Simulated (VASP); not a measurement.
These are LDA (Ceperley-Alder, Perdew-Zunger), VASP's LDA PAW potentials (set 64) (plane waves; VASP) values and carry that method's errors.

VASP input:

### INCAR
```
ISIF  =  3   ! ions, shape and volume
EDIFFG  =  -0.02   ! ionic stop
LCHARG  =  .FALSE.
EDIFF  =  1E-6
LASPH  =  .TRUE.   ! aspherical one-centre terms
LWAVE  =  .FALSE.
MAGMOM  =  ...
ISMEAR  =  1
LMAXMIX  =  4   ! l cut-off of mixed one-centre charges
LREAL  =  .FALSE.   ! projection in real space or not
IBRION  =  2
ISPIN  =  2   ! spin-polarised
SIGMA  =  0.1   ! width (eV)
PREC  =  Accurate
ENCUT  =  400   ! plane-wave cut-off (eV)
SYSTEM  =  Ni3Sn
NELM  =  100   ! most electronic steps
LORBIT  =  10
ALGO  =  Normal   ! blocked Davidson
NSW  =  60   ! most ionic steps
```

### KPOINTS
```
Automatic mesh
0
Gamma
6 6 7
0 0 0
```

**POSCAR**
```
Ni3Sn
1
    2.5796230178    -4.4680385808    -0.0000000000
    2.5796230178     4.4680385808    -0.0000000000
   -0.0000000000    -0.0000000000     4.1665504703
Ni Sn
6 2
Direct
  0.8404363638   0.6808727277   0.2500000000
  0.1595636362   0.8404363638   0.7500000000
  0.3191272723   0.1595636362   0.2500000000
  0.1595636362   0.3191272723   0.7500000000
  0.8404363638   0.1595636362   0.2500000000
  0.6808727277   0.8404363638   0.7500000000
  0.3333330000   0.6666670000   0.2500000000
  0.6666670000   0.3333330000   0.7500000000
```

POTCAR, in this order: Ni Sn_d (LDA.64 set). Program: vasp_std.

The resulting files:

**OUTCAR**
```
 ion  position               nearest neighbor table
   1  0.840  0.681  0.250-   3 2.47   5 2.47   2 2.52   2 2.52   6 2.52   6 2.52   7 2.58   7 2.58
                             8 2.60   8 2.60   3 2.69   5 2.69
   2  0.160  0.840  0.750-   4 2.47   6 2.47   1 2.52   3 2.52   1 2.52   3 2.52   8 2.58   8 2.58
                             7 2.60   7 2.60   4 2.69   6 2.69
   3  0.319  0.160  0.250-   1 2.47   5 2.47   2 2.52   2 2.52   4 2.52   4 2.52   7 2.58   7 2.58
                             8 2.60   8 2.60   1 2.69   5 2.69
   4  0.160  0.319  0.750-   6 2.47   2 2.47   5 2.52   5 2.52   3 2.52   3 2.52   8 2.58   8 2.58
                             7 2.60   7 2.60   6 2.69   2 2.69
   5  0.840  0.160  0.250-   1 2.47   3 2.47   4 2.52   6 2.52   4 2.52   6 2.52   7 2.58   7 2.58
                             8 2.60   8 2.60   3 2.69   1 2.69
   6  0.681  0.840  0.750-   4 2.47   2 2.47   5 2.52   5 2.52   1 2.52   1 2.52   8 2.58   8 2.58
                             7 2.60   7 2.60   4 2.69   2 2.69
   7  0.333  0.667  0.250-   1 2.58   3 2.58   5 2.58   5 2.58   3 2.58   1 2.58   2 2.60   2 2.60
                             4 2.60   6 2.60   6 2.60   4 2.60   8 3.63   8 3.63   8 3.63   8 3.63
   8  0.667  0.333  0.750-   4 2.58   6 2.58   2 2.58   2 2.58   6 2.58   4 2.58   5 2.60   5 2.60
                             3 2.60   3 2.60   1 2.60   1 2.60   7 3.63   7 3.63   7 3.63   7 3.63
  LATTYP: Found a hexagonal cell.
 ALAT       =     5.1592464250
 C/A-ratio  =     0.8075889630
 Subroutine PRICEL returns:
 Original cell was already a primitive cell.
 Subroutine GETGRP returns: Found 24 space group operations
The static configuration has the point symmetry D_3d.
 The point group associated with its full space group is D_6h.
The dynamic configuration has the point symmetry D_3d.
The overall configuration has the point symmetry D_3d.
 Subroutine INISYM returns: Found 24 space group operations
 Subroutine IBZKPT returns following result:
 Found     28 irreducible k-points:

 Following reciprocal coordinates:
            Coordinates               Weight
  0.000000  0.000000  0.000000      1.000000
  0.166667  0.000000  0.000000      6.000000
  0.333333 -0.000000  0.000000      6.000000
  0.500000 -0.000000  0.000000      3.000000
  0.166667  0.166667  0.000000      6.000000
  0.333333  0.166667  0.000000     12.000000
  0.333333  0.333333  0.000000      2.000000
  0.000000  0.000000  0.142857      2.000000
  0.166667  0.000000  0.142857     12.000000
  0.333333 -0.000000  0.142857     12.000000
  0.500000 -0.000000  0.142857      6.000000
  0.166667  0.166667  0.142857     12.000000
  0.333333  0.166667  0.142857     24.000000
  0.333333  0.333333  0.142857      4.000000
  0.000000  0.000000  0.285714      2.000000
  0.166667  0.000000  0.285714     12.000000
  0.333333 -0.000000  0.285714     12.000000
  0.500000 -0.000000  0.285714      6.000000
  0.166667  0.166667  0.285714     12.000000
  0.333333  0.166667  0.285714     24.000000
  0.333333  0.333333  0.285714      4.000000
  0.000000  0.000000  0.428571      2.000000
  0.166667  0.000000  0.428571     12.000000
  0.333333 -0.000000  0.428571     12.000000
  0.500000 -0.000000  0.428571      6.000000
  0.166667  0.166667  0.428571     12.000000
  0.333333  0.166667  0.428571     24.000000
  0.333333  0.333333  0.428571      4.000000
   k-points           NKPTS =     28   k-points in BZ     NKDIM =     28   number of bands    NBANDS=     58
   number of dos      NEDOS =    301   number of ions     NIONS =      8
   total plane-waves  NPLWV =  36288
   dimension x,y,z NGX =    36 NGY =   36 NGZ =   28
   dimension x,y,z NGXF=    72 NGYF=   72 NGZF=   56
   ions per type =               6   2
   PREC   = accura    normal or accurate (medium, high low for compatibility)
   ISTART =      0    job   : 0-new  1-cont  2-samecut
   ICHARG =      2    charge: 1-file 2-atom 10-const
   ISPIN  =      2    spin polarized calculation?
   LNONCOLLINEAR =      F non collinear calculations
   LSORBIT =      F    spin-orbit coupling
   INIWAV =      1    electr: 0-lowe 1-rand  2-diag
   ENCUT  =  400.0 eV  29.40 Ry    5.42 a.u.   8.41  8.41  6.79*2*pi/ulx,y,z
...
```

### OSZICAR
```
       N       E                     dE             d eps       ncg     rms          rms(c)
DAV:   1     0.761897999570E+03    0.76190E+03   -0.32002E+04  6544   0.213E+03
DAV:   2     0.656597506291E+02   -0.69624E+03   -0.66446E+03  6496   0.502E+02
DAV:   3    -0.484953437303E+02   -0.11416E+03   -0.10933E+03  6578   0.200E+02
DAV:   4    -0.537834661069E+02   -0.52881E+01   -0.52611E+01  7280   0.499E+01
DAV:   5    -0.539051900429E+02   -0.12172E+00   -0.12169E+00  8696   0.674E+00    0.295E+01
DAV:   6    -0.557485646747E+02   -0.18434E+01   -0.61712E+01  7840   0.816E+01    0.227E+01
DAV:   7    -0.504313364376E+02    0.53172E+01   -0.22961E+01  7206   0.518E+01    0.589E+00
DAV:   8    -0.504546963886E+02   -0.23360E-01   -0.10662E+00  7348   0.568E+00    0.231E+00
DAV:   9    -0.504222722900E+02    0.32424E-01   -0.89886E-02  7916   0.287E+00    0.103E+00
DAV:  10    -0.504174462440E+02    0.48260E-02   -0.10412E-02  8338   0.785E-01    0.395E-01
DAV:  11    -0.504153438091E+02    0.21024E-02   -0.17100E-03  7260   0.328E-01    0.118E-01
DAV:  12    -0.504151971452E+02    0.14666E-03   -0.21516E-04  7722   0.136E-01    0.588E-02
DAV:  13    -0.504151942522E+02    0.28930E-05   -0.36688E-05  7506   0.528E-02    0.258E-02
DAV:  14    -0.504151913271E+02    0.29251E-05   -0.61210E-06  6388   0.199E-02    0.923E-03
DAV:  15    -0.504151909086E+02    0.41845E-06   -0.13722E-06  3844   0.115E-02
   1 F= -.50415191E+02 E0= -.50413259E+02  d E =-.504152E+02  mag=     0.0002
       N       E                     dE             d eps       ncg     rms          rms(c)
DAV:   1    -0.504454941457E+02   -0.30303E-01   -0.56770E-01  7366   0.566E+00    0.129E+00
DAV:   2    -0.504337195351E+02    0.11775E-01   -0.16759E-01  7162   0.447E+00    0.879E-01
DAV:   3    -0.504203296536E+02    0.13390E-01   -0.48241E-02  7192   0.250E+00    0.374E-01
DAV:   4    -0.504172092192E+02    0.31204E-02   -0.47850E-03  9042   0.625E-01    0.673E-02
DAV:   5    -0.504172372939E+02   -0.28075E-04   -0.12913E-03  6870   0.330E-01    0.281E-02
DAV:   6    -0.504172376890E+02   -0.39505E-06   -0.85622E-05  7394   0.815E-02    0.167E-02
DAV:   7    -0.504172371844E+02    0.50457E-06   -0.91100E-06  7398   0.293E-02
   2 F= -.50417237E+02 E0= -.50415368E+02  d E =-.204628E-02  mag=     0.0000
       N       E                     dE             d eps       ncg     rms          rms(c)
DAV:   1    -0.504173758416E+02   -0.13815E-03   -0.28415E-03  7404   0.393E-01    0.926E-02
DAV:   2    -0.504173153856E+02    0.60456E-04   -0.86287E-04  7172   0.323E-01    0.634E-02
DAV:   3    -0.504172465555E+02    0.68830E-04   -0.25242E-04  7164   0.181E-01    0.268E-02
DAV:   4    -0.504172304505E+02    0.16105E-04   -0.24122E-05  9030   0.440E-02    0.501E-03
DAV:   5    -0.504172305655E+02   -0.11496E-06   -0.66190E-06  6740   0.234E-02
   3 F= -.50417231E+02 E0= -.50415354E+02  d E =-.203966E-02  mag=     0.0000
       N       E                     dE             d eps       ncg     rms          rms(c)
DAV:   1    -0.504172611035E+02   -0.30653E-04   -0.50912E-04  7408   0.166E-01    0.384E-02
DAV:   2    -0.504172503797E+02    0.10724E-04   -0.14874E-04  7160   0.134E-01    0.263E-02
DAV:   3    -0.504172384800E+02    0.11900E-04   -0.43285E-05  7160   0.750E-02    0.112E-02
DAV:   4    -0.504172357145E+02    0.27655E-05   -0.39836E-06  6704   0.186E-02    0.200E-03
DAV:   5    -0.504172357575E+02   -0.42968E-07   -0.13739E-06  3662   0.105E-02
   4 F= -.50417236E+02 E0= -.50415362E+02  d E =-.204485E-02  mag=     0.0000
       N       E                     dE             d eps       ncg     rms          rms(c)
DAV:   1    -0.504340797863E+02   -0.16844E-01   -0.27987E-01  7252   0.466E+00    0.105E+00
DAV:   2    -0.504286744286E+02    0.54054E-02   -0.12273E-01  7214   0.380E+00    0.744E-01
DAV:   3    -0.504186563089E+02    0.10018E-01   -0.36461E-02  7110   0.217E+00    0.247E-01
DAV:   4    -0.504174268601E+02    0.12294E-02   -0.21566E-03  8464   0.399E-01    0.546E-02
DAV:   5    -0.504174046275E+02    0.22233E-04   -0.45900E-04  7358   0.197E-01    0.196E-02
DAV:   6    -0.504174050839E+02   -0.45645E-06   -0.53683E-05  6774   0.678E-02    0.116E-02
DAV:   7    -0.504174047526E+02    0.33130E-06   -0.59538E-06  6816   0.245E-02
   5 F= -.50417405E+02 E0= -.50415578E+02  d E =-.168995E-03  mag=     0.0000
       N       E                     dE             d eps       ncg     rms          rms(c)
DAV:   1    -0.504203095321E+02   -0.29044E-02   -0.45791E-02  7250   0.189E+00    0.424E-01
DAV:   2    -0.504194334567E+02    0.87608E-03   -0.20276E-02  7216   0.154E+00    0.302E-01
DAV:   3    -0.504177782165E+02    0.16552E-02   -0.59936E-03  7134   0.879E-01    0.100E-01
DAV:   4    -0.504175768851E+02    0.20133E-03   -0.35421E-04  8434   0.162E-01    0.216E-02
DAV:   5    -0.504175733248E+02    0.35603E-05   -0.73451E-05  7284   0.788E-02    0.763E-03
DAV:   6    -0.504175733623E+02   -0.37431E-07   -0.83970E-06  6820   0.267E-02
   6 F= -.50417573E+02 E0= -.50415725E+02  d E =-.337605E-03  mag=    -0.0000
```

### OUTCAR
```
------------------------ aborting loop because EDIFF is reached ----------------------------------------
  FORCE on cell =-STRESS in cart. coord.  units (eV):
  Direction    XX          YY          ZZ          XY          YZ          ZX
  --------------------------------------------------------------------------------------
  Total        0.0868293      0.0868294      0.0824795      0.0000000     -0.0000000     -0.0000000
  in kB        1.4464715      1.4464718      1.3740086      0.0000000     -0.0000000     -0.0000000
  external PRESSURE =       1.4223173 kB  Pullay stress =       0.0000000 kB
  volume of cell :       96.18
      direct lattice vectors                 reciprocal lattice vectors
     2.586821438 -4.480506614  0.000000000     0.193287404 -0.111594523 -0.000000000
     2.586821438  4.480506614 -0.000000000     0.193287404  0.111594523 -0.000000000
     0.000000000  0.000000000  4.149002293     0.000000000  0.000000000  0.241021800
  FREE ENERGIE OF THE ION-ELECTRON SYSTEM (eV)
  ---------------------------------------------------
  free  energy   TOTEN  =       -50.4175733623 eV

  energy  without entropy=      -50.4120288874  energy(sigma->0) =      -50.41572520

 total charge

# of ion       s       p       d       tot
------------------------------------------
    1        0.466   0.508   8.471   9.446
    2        0.466   0.508   8.471   9.446
    3        0.466   0.508   8.471   9.446
    4        0.466   0.508   8.471   9.446
    5        0.466   0.508   8.471   9.446
    6        0.466   0.508   8.471   9.446
    7        1.091   1.395  10.142  12.628
    8        1.091   1.395  10.142  12.628
--------------------------------------------------
tot          4.978   5.841  71.112  81.930

 magnetization (x)

# of ion       s       p       d       tot
------------------------------------------
    1       -0.000  -0.000  -0.000  -0.000
    2       -0.000  -0.000  -0.000  -0.000
    3       -0.000  -0.000  -0.000  -0.000
    4       -0.000  -0.000  -0.000  -0.000
    5       -0.000  -0.000  -0.000  -0.000
    6       -0.000  -0.000  -0.000  -0.000
    7       -0.000  -0.000  -0.000  -0.000
    8       -0.000  -0.000  -0.000  -0.000
--------------------------------------------------
tot         -0.000  -0.000  -0.000  -0.000

 reached required accuracy - stopping structural energy minimisation
```
(Selected blocks of OUTCAR.)

File CONTCAR:
```
Ni3Sn
   1.00000000000000
     2.5868214376664347   -4.4805066135038292    0.0000000000000000
     2.5868214376664347    4.4805066135038292   -0.0000000000000000
     0.0000000000000000    0.0000000000000000    4.1490022927537495
  Ni              Sn
     6     2
Direct
     0.8404894524183351    0.6809789049366639    0.2500000000000000
     0.1595105475816659    0.8404894524183341    0.7500000000000000
     0.3190210950633362    0.1595105475816650    0.2500000000000000
     0.1595105475816650    0.3190210950633362    0.7500000000000000
     0.8404894524183341    0.1595105475816659    0.2500000000000000
     0.6809789049366639    0.8404894524183351    0.7500000000000000
     0.3333330000000032    0.6666669999999968    0.2500000000000000
     0.6666669999999968    0.3333330000000032    0.7500000000000000
```

The compound is Ni3Sn in the sg194 structure. This run relaxes it. It started spin-polarised and ended non-magnetic. Symmetry was kept, so distortions that lower it aren't found. The start is the result of an earlier pass.
